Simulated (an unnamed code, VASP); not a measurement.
# MoP2SeS (2H-MoSSe under blue phosphorene, AC): VASP beside the unnamed code

Wanted: the spread between two codes on one cell, functional and k mesh. The cell is taken from a series of runs on this material, whose earlier steps may have relaxed, scaled, displaced or heated it; both programs get it as it stands.

Method: plane waves, with VASP 6.6.1 beside it; PBE with D3(BJ), in the unnamed code.

## 1. The starting structure

The cell holds 5 atoms: 1 Se, 1 Mo, 1 S and 2 P. Cell: a = 3.228 Å, b = 3.228 Å, c = 26.127 Å, α = 90.0°, β = 90.0°, γ = 120.0°. Vacuum lies along c.

## 2. VASP: single point, PBE with D3(BJ)

With cell and atoms fixed, the geometry can't cause a difference; cores, projectors, grids and the points listed under the comparison can.

Lines of VASP's logs that name or quote its potential files are left out.

INCAR reads:

```
SYSTEM = MoP2SeS
PREC = Accurate
ENCUT = 400
EDIFF = 1E-06
NELM = 120
ISMEAR = -1
SIGMA = 0.02585
LREAL = .FALSE.
ALGO = Normal
GGA = PE
IVDW = 12
NBANDS = 24
LASPH = .TRUE.
LORBIT = 11
LWAVE = .FALSE.
LCHARG = .FALSE.
ISIF = 2
LDIPOL = .TRUE.
IDIPOL = 3
DIPOL = 0.5 0.5 0.495
LVHAR = .TRUE.
GGA_COMPAT = .FALSE.
EFERMI = MIDGAP
NELMDL = -8
KPAR = 2
```

POSCAR reads:

```
MoP2SeS
1.0
    3.2279348113      0.0000000000      0.0000000000
   -1.6139674056      2.7954735483      0.0000000000
    0.0000000000      0.0000000000     26.1265402045
Se Mo S P
1 1 1 2
Direct
    0.3333333333      0.6666666667      0.3444772989
    0.0000000000      0.0000000000      0.4097586230
    0.3333333333      0.6666666667      0.4682624071
    0.3333333333      0.6666666667      0.6076363117
    0.0000000000      0.0000000000      0.6555227011
```

KPOINTS reads:

```
Automatic mesh
0
Gamma
18 18 1
0 0 0
```

PAW data sets: Se, Mo_sv, S and P (PBE family, release 64).

The run is started by

```sh
$ mpirun -np 2 vasp_std
```

Numbers of over 12 decimals in the logs are rounded to 6 here.

Log:

```text
[banner, memory and clock lines left out]
running    2 mpi-ranks, on    1 nodes
 distrk:  each k-point on    1 cores,    2 groups
 distr:  one band on    1 cores,    1 groups

 POSCAR found type information on POSCAR SeMoS P
 POSCAR found :  4 types and       5 ions
 LDA part: xc-table for (Slater+PW92), standard interpolation
 POSCAR, INCAR and KPOINTS ok, starting setup
 FFT: planning ... GRIDC
 FFT: planning ... GRID_SOFT
 FFT: planning ... GRID
 WAVECAR not read
 entering main loop
       N       E                     dE             d eps       ncg     rms          rms(c)
DAV:   1     0.186371595690E+03    0.18637E+03   -0.15652E+04  2360   0.977E+02
DAV:   2    -0.171482399643E+02   -0.20352E+03   -0.19828E+03  2360   0.223E+02
DAV:   3    -0.326118930886E+02   -0.15464E+02   -0.15333E+02  2336   0.580E+01
DAV:   4    -0.329337437895E+02   -0.32185E+00   -0.32038E+00  2408   0.920E+00
DAV:   5    -0.329442031083E+02   -0.10459E-01   -0.10454E-01  2536   0.152E+00
DAV:   6    -0.329445349875E+02   -0.33188E-03   -0.33183E-03  2632   0.233E-01
DAV:   7    -0.329445398955E+02   -0.49080E-05   -0.49076E-05  2568   0.261E-02
DAV:   8    -0.329445400431E+02   -0.14761E-06   -0.14766E-06  1944   0.346E-03    0.220E+01
DAV:   9    -0.319754344805E+02    0.96911E+00   -0.61323E+00  1968   0.169E+01    0.865E+00
DAV:  10    -0.318358705088E+02    0.13956E+00   -0.36538E+00  1888   0.123E+01    0.590E+00
DAV:  11    -0.315741530253E+02    0.26172E+00   -0.70753E-01  1872   0.607E+00    0.179E+00
DAV:  12    -0.315739611290E+02    0.19190E-03   -0.75868E-02  2272   0.165E+00    0.846E-01
DAV:  13    -0.315694892596E+02    0.44719E-02   -0.15327E-02  2144   0.973E-01    0.291E-01
DAV:  14    -0.315693218244E+02    0.16744E-03   -0.39313E-03  2240   0.355E-01    0.112E-01
[...]
DAV:  20    -0.315693297446E+02   -0.69771E-04   -0.91688E-06  1832   0.111E-02    0.296E-03
DAV:  21    -0.315693402457E+02   -0.10501E-04   -0.92025E-07  1792   0.420E-03    0.284E-03
DAV:  22    -0.315693596514E+02   -0.19406E-04   -0.18462E-06  1696   0.671E-03    0.133E-03
DAV:  23    -0.315693653750E+02   -0.57236E-05   -0.63383E-07  1672   0.277E-03    0.949E-04
DAV:  24    -0.315693731502E+02   -0.77752E-05   -0.40382E-07  1584   0.198E-03    0.652E-04
DAV:  25    -0.315693771850E+02   -0.40347E-05   -0.12041E-07  1328   0.140E-03    0.762E-04
DAV:  26    -0.315693802063E+02   -0.30213E-05   -0.17029E-07  1408   0.138E-03    0.392E-04
DAV:  27    -0.315693810665E+02   -0.86019E-06   -0.34753E-08  1112   0.678E-04
   1 F= -.33183018E+02 E0= -.33183018E+02  d E =-.294129E-13
```

From OUTCAR (step 2):

```text
ion  position               nearest neighbor table
   1  0.333  0.667  0.344-   2 2.53   2 2.53   2 2.53
   2  0.000  0.000  0.410-   3 2.41   3 2.41   3 2.41   1 2.53   1 2.53   1 2.53
   3  0.333  0.667  0.468-   2 2.41   2 2.41   2 2.41
   4  0.333  0.667  0.608-   5 2.24   5 2.24   5 2.24
   5  0.000  0.000  0.656-   4 2.24   4 2.24   4 2.24

  LATTYP: Found a hexagonal cell.
 ALAT       =     3.2279348113
 C/A-ratio  =     8.0938871854

 Subroutine GETGRP returns: Found  6 space group operations
 (whereof  6 operations were pure point group operations)

The static configuration has the point symmetry C_3v.

 Found     37 irreducible k-points:

   k-points           NKPTS =     37   k-points in BZ     NKDIM =     37   number of bands    NBANDS=     24

   dimension x,y,z NGX =    24 NGY =   24 NGZ =  180
   dimension x,y,z NGXF=    48 NGYF=   48 NGZF=  360

   ENCUT  =  400.0 eV  29.40 Ry    5.42 a.u.   5.26  5.26 42.61*2*pi/ulx,y,z

   NELECT =      36.0000    total number of electrons

 k-points in reciprocal lattice and weights: Automatic mesh
   0.00000000  0.00000000  0.00000000       0.003
   0.05555556 -0.00000000  0.00000000       0.019
   0.11111111 -0.00000000  0.00000000       0.019
   0.16666667 -0.00000000  0.00000000       0.019
   0.22222222  0.00000000  0.00000000       0.019
   0.27777778  0.00000000  0.00000000       0.019
   0.33333333  0.00000000  0.00000000       0.019
   0.38888889 -0.00000000  0.00000000       0.019
   0.44444444  0.00000000  0.00000000       0.019
[...]
0.33333333  0.27777778  0.00000000       0.037
   0.33333333  0.33333333  0.00000000       0.006

 dipolmoment           0.000000      0.000000      0.031118 electrons x Angstroem

 average (electrostatic) potential at core
       1 -58.9990       2 -82.4419       3 -92.1367       4 -89.1960       5 -89.1976

 E-fermi :   0.0097

 k-point     1 :       0.0000    0.0000    0.0000
  band No.  band energies     occupation
    ...
     14      -2.0648      2.00000
     15      -1.7787      2.00000
     16      -1.0751      2.00000
     17      -1.0751      2.00000
     18      -0.7145      2.00000
     19       1.9552      0.00000
     20       1.9552      0.00000
     21       2.3051      0.00000
     22       2.3051      0.00000
     23       2.9479      0.00000
    ...

 k-point     2 :       0.0556   -0.0000    0.0000
  band No.  band energies     occupation
    ...
     14      -2.0482      2.00000
     15      -1.7430      2.00000
     16      -1.5268      2.00000
     17      -1.2008      2.00000
     18      -0.7263      2.00000
     19       1.8728      0.00000
     20       2.0104      0.00000
     21       2.1038      0.00000
     22       2.2617      0.00000
     23       2.8201      0.00000
    ...

 k-point     3 :       0.1111   -0.0000    0.0000
  band No.  band energies     occupation
    ...
     14      -2.2858      2.00000
     15      -2.0316      2.00000
     16      -1.6671      2.00000
     17      -1.5162      2.00000
     18      -0.7863      2.00000
     19       1.6263      0.00000
     20       1.7818      0.00000
     21       1.9987      0.00000
     22       2.3013      0.00000
     23       2.4439      0.00000
    ...

 Edisp (eV)   -1.61364

  Total      -0.15426    -0.15426    -0.18797    -0.00000     0.00000     0.00000
  in kB      -1.04833    -1.04833    -1.27740    -0.00000     0.00000     0.00000
  external pressure =       -1.12 kB  Pullay stress =        0.00 kB

  energy-cutoff  :      400.00
  volume of cell :      235.76
      direct lattice vectors                 reciprocal lattice vectors
     3.227934811  0.000000000  0.000000000     0.309795599  0.178860573  0.000000000
    -1.613967406  2.795473548  0.000000000     0.000000000  0.357721146  0.000000000
     0.000000000  0.000000000 26.126540204     0.000000000  0.000000000  0.038275255

 POSITION                                       TOTAL-FORCE (eV/Angst)
 -----------------------------------------------------------------------------------
     -0.00000      1.86365      9.00000         0.000000      0.000000     -0.037230
      0.00000      0.00000     10.70558         0.000000      0.000000      0.043535
     -0.00000      1.86365     12.23408        -0.000000     -0.000000     -0.006951
     -0.00000      1.86365     15.87543        -0.000000      0.000000      0.091163
      0.00000      0.00000     17.12654        -0.000000      0.000000     -0.090517
 -----------------------------------------------------------------------------------
    total drift:                                0.000000     -0.000000     -0.000688

  FREE ENERGIE OF THE ION-ELECTRON SYSTEM (eV)
  ---------------------------------------------------
  free  energy   TOTEN  =       -33.1830183381 eV

  energy  without entropy=      -33.1830183381  energy(sigma->0) =      -33.18301834

 vacuum level on the upper side and lower side of the slab         4.988         4.364

 total charge
# of ion       s       p       d       tot
------------------------------------------
    1        1.480   2.335   0.064   3.880
    2        2.282   6.203   3.944  12.429
    3        1.362   2.338   0.000   3.701
    4        1.097   1.366   0.000   2.464
    5        1.096   1.366   0.000   2.462
--------------------------------------------------
tot          7.317  13.609   4.008  24.935

[... 3 further parts left out ...]
```

This run has no spin polarisation, so a moment on Mo, if there is one, isn't seen.

## 3. The unnamed code: single point, PBE with D3(BJ)

The unnamed code runs on its default PAW (the set named soft_2) files.

The same cell, functional, mesh and smearing now go to the unnamed code, which takes its cutoff from its data sets.

input.yaml reads:

```yaml
crystal:
  lattice:
    - [3.2279348113, 0.0, 0.0]
    - [-1.6139674056, 2.7954735483, 0.0]
    - [0.0, 0.0, 26.1265402045]
  atoms:
    - { symbol: Se, position: [0.3333333333, 0.6666666667, 0.3444772989] }
    - { symbol: Mo, position: [0.0, 0.0, 0.409758623] }
    - { symbol: S, position: [0.3333333333, 0.6666666667, 0.4682624071] }
    - { symbol: P, position: [0.3333333333, 0.6666666667, 0.6076363117] }
    - { symbol: P, position: [0.0, 0.0, 0.6555227011] }
kpoints:
  mp_grid: { grid: [18, 18, 1] }
  band_path:
    path: [[0, 0, 0], [0.5, 0, 0], [0.33333333, 0.33333333, 0], [0, 0, 0]]
    npoints: 16
hamiltonian:
  xc: pbe
  dispersion: d3bj
scf:
  occupations: { method: fermi_dirac, width: 0.02585 }
  convergence: { dr2_threshold: 1.0e-10 }
efield:
  axis: 3
  dipole_correction: true
  ramp_position: 0.97
  ramp_width: 0.06
  amplitude: 0
output:
  dos: { projected: true, e_range: [-6, 5] }
  write_potential: true
  write_density: true
  volumetric_format: npy
  elf: true
```

The run is started by

```sh
$ dft run input.yaml --threads 2 --pin off --max-ram 3072MiB --backend cpu --events-out ev --progress --plain --runs-dir out
```

Log:

```text
Engine: dft, x86_64-unknown-linux-gnu
Pseudopotentials: kind: paw
Pseudopotential: Se, paw, valence charge 16, recommended cutoff 420 eV (normal), Se.paw
Pseudopotential: Mo, paw, valence charge 14, recommended cutoff 420 eV (normal), Mo.paw
Pseudopotential: S, paw, valence charge 6, recommended cutoff 420 eV (normal), S.paw
Pseudopotential: P, paw, valence charge 5, recommended cutoff 420 eV (normal), P.paw
Functional definition: PBE
  parameter kappa = 0.804
  parameter beta = 0.066725
  exchange = pbe_x(kappa = kappa, mu = beta*pi^2/3)
  correlation = pbe_c(beta = beta)
Crystal: 5 atoms, lattice volume = 235.756 Å³
Basis set: ecut = 420 eV, 4671 PW (Γ)
Bands: 28, of which v1, the nominal top of the filled ones, is band 23 counted from 1 (22 counted from 0)
Symmetry: 6 space group operations
Space group: P3m1 (ITA 156), of the structure as read, at distance tolerance 6.2e-5 Å
k-points: 37 of 324 (time reversal used)
Non-local potential: Se, projectors of the file, l = 0: 2, l = 1: 2, l = 2: 3, l = 3: 1
Non-local potential: Mo, projectors of the file, l = 0: 3, l = 1: 2, l = 2: 2, l = 3: 1
Non-local potential: S, projectors of the file, l = 0: 2, l = 1: 2, l = 2: 2
Non-local potential: P, projectors of the file, l = 0: 2, l = 1: 2, l = 2: 2
PAW form: soft (Blöchl's): semilocal exchange-correlation on the pseudo side does not see the compensation charge
PAW one-centre angular grid: Se, 590 points (default); XC on 64 Gauss nodes
PAW one-centre angular grid: Mo, 590 points (default); XC on 64 Gauss nodes
PAW one-centre angular grid: S, 110 points (default); XC on 64 Gauss nodes
PAW one-centre angular grid: P, 110 points (default); XC on 64 Gauss nodes
Initial density: superposition of atomic densities (neutral atoms: chi_scale 0, normalization atom), corrected by the library's trained network
Initial wavefunctions: pseudopotential atomic-orbital guess
Functional: x = pbe(κ = 0.804, μ = 0.219515), c = pbe(β = 0.066725)
SCF iter   1: F=—  HF=-12842.391114 eV  |F-HF|=—  |Δ(HF+E_count)|=         —  Δρ=3.69e-3  dr2=2.10e-1  ethr=1.77e-3  p=-0.054 e·Å  D=-4.11e-2 V/Å  ΔV_dip=1.07 eV  dr2_dipole=3.21e-2  V_vac-E_F(+/−)=5.09/4.01 eV  ⟨swp⟩=10.5  Hψ=6056  notcnv=0
efield: sawtooth ramp at fractional position 0.9700 (set: `efield.ramp_position`, or a place that a band, a saddle search or an elastic batch's reference lends), width 0.0600; the density the first Hamiltonian is built on has a dipole p = -0.054 e·Å; the dipole correction subtracts the counter field D = -4.11e-2 V/Å, which shifts the + side's vacuum level by +1.07 eV against the − side's; the planar-averaged density in the ramp window peaks in size at 2.6e-5 e/Å³
preconditioner: auto → none  [insulator: Δε(μ)=1.310 eV  Ē_g=7.955 eV  σ=0.026 eV  W_gap=1.00  n_scr=16 (ndim 8)  ℏωp=12.8 eV  f_vac=0.552  D(μ)=0.00/eV (n_scr^D=0)  ε∞_Penn≈3.6]
SCF iter   2: F=—  HF=-12842.838818 eV  |F-HF|=—  |Δ(HF+E_count)|=   4.48e-1  Δρ=1.27e-2  dr2=4.71e0  ethr=4.56e-4  p=0.091 e·Å  D=6.99e-2 V/Å  ΔV_dip=-1.83 eV  dr2_dipole=8.75e-1  V_vac-E_F(+/−)=4.59/6.41 eV  ⟨swp⟩=4.1  Hψ=2338  notcnv=0  defer=35  recentre
SCF iter   3: F=—  HF=-12842.375285 eV  |F-HF|=—  |Δ(HF+E_count)|=   4.64e-1  Δρ=2.12e-3  dr2=1.33e-2  ethr=4.56e-4  p=-0.038 e·Å  D=-2.92e-2 V/Å  ΔV_dip=0.76 eV  dr2_dipole=2.34e-3  V_vac-E_F(+/−)=5.02/4.25 eV  ⟨swp⟩=3.9  Hψ=2152  notcnv=0  defer=24
SCF iter   4: F=—  HF=-12842.377327 eV  |F-HF|=—  |Δ(HF+E_count)|=   2.04e-3  Δρ=1.41e-3  dr2=7.08e-3  ethr=2.88e-5  p=-0.028 e·Å  D=-2.13e-2 V/Å  ΔV_dip=0.56 eV  dr2_dipole=3.12e-4  V_vac-E_F(+/−)=4.93/4.38 eV  ⟨swp⟩=2.2  Hψ=1722  notcnv=0  defer=36
SCF iter   5: F=—  HF=-12842.378222 eV  |F-HF|=—  |Δ(HF+E_count)|=   8.95e-4  Δρ=3.99e-4  dr2=3.56e-4  ethr=1.54e-5  p=-0.032 e·Å  D=-2.48e-2 V/Å  ΔV_dip=0.65 eV  dr2_dipole=3.13e-6  V_vac-E_F(+/−)=4.99/4.34 eV  ⟨swp⟩=2.1  Hψ=1444  notcnv=0  defer=36
SCF iter   6: F=—  HF=-12842.378274 eV  |F-HF|=—  |Δ(HF+E_count)|=   5.16e-5  Δρ=2.70e-4  dr2=3.31e-4  ethr=7.73e-7  p=-0.031 e·Å  D=-2.39e-2 V/Å  ΔV_dip=0.62 eV  dr2_dipole=4.63e-5  V_vac-E_F(+/−)=4.96/4.34 eV  ⟨swp⟩=2.3  Hψ=1619  notcnv=0  defer=36
SCF iter   7: F=—  HF=-12842.378293 eV  |F-HF|=—  |Δ(HF+E_count)|=   1.88e-5  Δρ=1.54e-4  dr2=1.17e-4  ethr=7.20e-7  p=-0.033 e·Å  D=-2.55e-2 V/Å  ΔV_dip=0.66 eV  dr2_dipole=1.17e-5  V_vac-E_F(+/−)=5.00/4.34 eV  ⟨swp⟩=2.0  Hψ=1313  notcnv=0  defer=36
SCF iter   8: F=—  HF=-12842.378302 eV  |F-HF|=—  |Δ(HF+E_count)|=   9.34e-6  Δρ=6.57e-5  dr2=1.12e-5  ethr=2.54e-7  p=-0.033 e·Å  D=-2.51e-2 V/Å  ΔV_dip=0.65 eV  dr2_dipole=6.13e-7  V_vac-E_F(+/−)=4.99/4.34 eV  ⟨swp⟩=2.0  Hψ=1217  notcnv=0  defer=36
SCF iter   9: F=—  HF=-12842.378307 eV  |F-HF|=—  |Δ(HF+E_count)|=   4.72e-6  Δρ=2.24e-5  dr2=1.30e-6  ethr=2.44e-8  p=-0.033 e·Å  D=-2.49e-2 V/Å  ΔV_dip=0.65 eV  dr2_dipole=8.73e-9  V_vac-E_F(+/−)=4.99/4.34 eV  ⟨swp⟩=2.0  Hψ=1386  notcnv=0  defer=36
SCF iter  10: F=—  HF=-12842.378235 eV  |F-HF|=—  |Δ(HF+E_count)|=   7.20e-5  Δρ=3.58e-6  dr2=2.08e-8  ethr=2.82e-9  p=-0.032 e·Å  D=-2.49e-2 V/Å  ΔV_dip=0.65 eV  dr2_dipole=7.75e-11  V_vac-E_F(+/−)=4.99/4.34 eV  ⟨swp⟩=2.0  Hψ=1499  notcnv=0  defer=36
SCF iter  11: F=—  HF=-12842.378235 eV  |F-HF|=—  |Δ(HF+E_count)|=   1.45e-8  Δρ=9.17e-7  dr2=2.56e-9  ethr=4.53e-11  p=-0.032 e·Å  D=-2.49e-2 V/Å  ΔV_dip=0.65 eV  dr2_dipole=1.09e-10  V_vac-E_F(+/−)=4.99/4.34 eV  ⟨swp⟩=2.7  Hψ=2173  notcnv=0  defer=36
SCF iter  12: F=—  HF=-12842.378235 eV  |F-HF|=—  |Δ(HF+E_count)|=   2.16e-9  Δρ=7.32e-7  dr2=1.33e-8  ethr=5.58e-12  p=-0.032 e·Å  D=-2.49e-2 V/Å  ΔV_dip=0.65 eV  dr2_dipole=3.00e-9  V_vac-E_F(+/−)=4.99/4.34 eV  ⟨swp⟩=2.6  Hψ=1852  notcnv=0  defer=36  recentre
SCF iter  13: F=—  HF=-12842.378235 eV  |F-HF|=—  |Δ(HF+E_count)|=   1.23e-9  Δρ=4.32e-7  dr2=1.81e-9  ethr=5.58e-12  p=-0.032 e·Å  D=-2.49e-2 V/Å  ΔV_dip=0.65 eV  dr2_dipole=4.35e-10  V_vac-E_F(+/−)=4.99/4.34 eV  ⟨swp⟩=2.0  Hψ=1350  notcnv=0  defer=36
SCF iter  14: F=-12842.378235 eV  HF=-12842.378235 eV  |F-HF|=1.82e-12  |Δ(HF+E_count)|=  2.15e-10  Δρ=1.00e-7  dr2=1.24e-11  ethr=1.00e-12  p=-0.032 e·Å  D=-2.49e-2 V/Å  ΔV_dip=0.65 eV  dr2_dipole=2.27e-13  V_vac-E_F(+/−)=4.99/4.34 eV  ⟨swp⟩=8.4  Hψ=3731  notcnv=0
SCF 1 converged in 14 iterations: F = -12842.378235 eV  dr2 = 1.24e-11
  greatest PAW one-centre occupation: 1.000 electrons in one spin orbital (limit 2), on the Se atom at site 0 (counted from 0), in its partial waves of l = 2
NSCF: frozen V_eff on 49 k-points
efield: sawtooth ramp at fractional position 0.9700 (kept from the solve that this one continues, or follows in the run), width 0.0600; the density the first Hamiltonian is built on has a dipole p = -0.032 e·Å; the dipole correction subtracts the counter field D = -2.49e-2 V/Å, which shifts the + side's vacuum level by +0.65 eV against the − side's; the planar-averaged density in the ramp window peaks in size at 8.3e-6 e/Å³
WARN: The output density's exchange-correlation potential varies sharply where the density is thin. Do not read a vacuum level from v_tot or v_xc, or from such a field of the output density. On a cell that repeats whose density bears no net charge and no dipole along the vacuum's axis use v_es (v_loc + v_h of the components); under efield.dipole_correction with no amplitude use v_es + v_field, which holds any externa [...]
SCF converged after 14 iterations
Free energy (F): -12842.378235 eV
Harris-Foulkes:  -12842.378235 eV  (|F-HF|=1.82e-12)
Internal energy: -12842.378235 eV  (E = F + TS)
E sigma→0 (E₀):  -12842.378235 eV
Fermi energy:    1.337683 eV
Dipole field:    D = -0.024915 V/Å  (p = -0.032460 e·Å, saw-weighted, corrected)
Work function:   Φ+ = 4.9884 eV   Φ− = 4.3375 eV
Levels:          The Fermi level and band energies are counted from a zero that moves with the ramp; work functions are not
--- Per-component energies (eV) ---
  E_band       = -930.068250
  E_kinetic    = 807.582035
  E_local      = -43374.717098  (includes V_loc(G=0)·N_el)
  E_nonlocal   = -356.324410
  E_hartree    = 21238.208151
  E_xc         = -507.977733
  E_vxc        = -536.390894  (∫ρ·V_xc dr)
  E_paw        = -6851.497945  (= ΣΔE_a)
  E_vpaw       = 55.074990  (= ΣTr[D̂ρ^β])
  E_aug_tail   = -0.000551  (compensation charges beyond the density's cutoff)
  E_efield     = 0.000404  (sawtooth field / dipole correction)
  E_vefield    = -1.708778  (∫n·V_field dr)
  E_ewald      = 16203.962735
  E_disp       = -1.613822  (pairwise vdW)
  E_smearing   = -0.000000  (= −TS)
  E_closure    = -0.000000  (closes the sum)
  Σ components = -12842.378235   (vs F -12842.378235, Δ=0.00e0)
--- Band table (eV; the first three rows and the last of 37) ---
  k-point 0: bands = [... 19 lower, -0.4518, 0.2225, 0.2225, 0.6109, 3.2742, 3.2742, 3.6148, 3.6148, ... 1 higher]
  k-point 1: bands = [... 19 lower, -0.4172, -0.2311, 0.0970, 0.5996, 3.1904, 3.3302, 3.4145, 3.5705, ... 1 higher]
  k-point 2: bands = [... 19 lower, -0.7146, -0.3420, -0.2178, 0.5412, 2.9371, 3.0985, 3.3159, 3.6125, ... 1 higher]
  k-point 36: bands = [... 19 lower, -1.9166, -1.6027, -1.4046, 0.4134, 2.0477, 2.1860, 3.2557, 3.7724, ... 1 higher]
```

Run time: 61 s. Hardware: 2 threads of Intel Xeon at 2.50GHz (Skylake/Cascade Lake), shared host; peak memory 0.63 GiB.

Reading the cycles: dr2 is the Hartree energy of the density residual (eV), the measure of convergence; HF is the Harris–Foulkes estimate of the energy, which meets the free energy F at convergence.

## 4. Comparison

Known differences besides the potentials themselves: the data sets hold 46 valence electrons in the unnamed code (on its default PAW (the set named soft_2) files) and 36 in VASP; the cutoff is 420 eV in the unnamed code and 400 eV in VASP. Total energies have different zeros and are not compared.

Compared:

```
              quantity  unnamed  VASP  difference
gap on the k mesh (eV)   1.437  1.448      -0.012
```

A gap on the mesh is an upper bound, since the band edges may lie between its points. Where the cell holds vacuum, a pressure given here is an average over it and none of the material.

## 5. Outcome

| Item | Value |
| --- | --- |
| difference in gap on the k mesh (single point, PBE with D3(BJ)) | -0.012 eV |

The difference in gap on the k mesh is -0.012 eV (single point, PBE with D3(BJ)), within the 0.08 eV picked in this series as the mark of a large difference. The data sets hold unlike numbers of valence electrons (46 in the unnamed code and 36 in VASP), so part of the differences may come from the potentials. How closely two codes agree says nothing of how well the functional describes the real material.

[Lines on the potential files, build, host, timing and source positions are cut from VASP's logs without a mark.]

[Logs are printed without paths, hosts, clocks, repeated set-up lines and the standing remarks that a program may print on its own settings, such as how far it seeks lower states.]

[Hosts, paths, dates, database ids (printed as entryN), source tags and the programs' standing remarks are cut or masked in the printed files.]

[VASP runs that did not converge can be left out without a line of their own.]
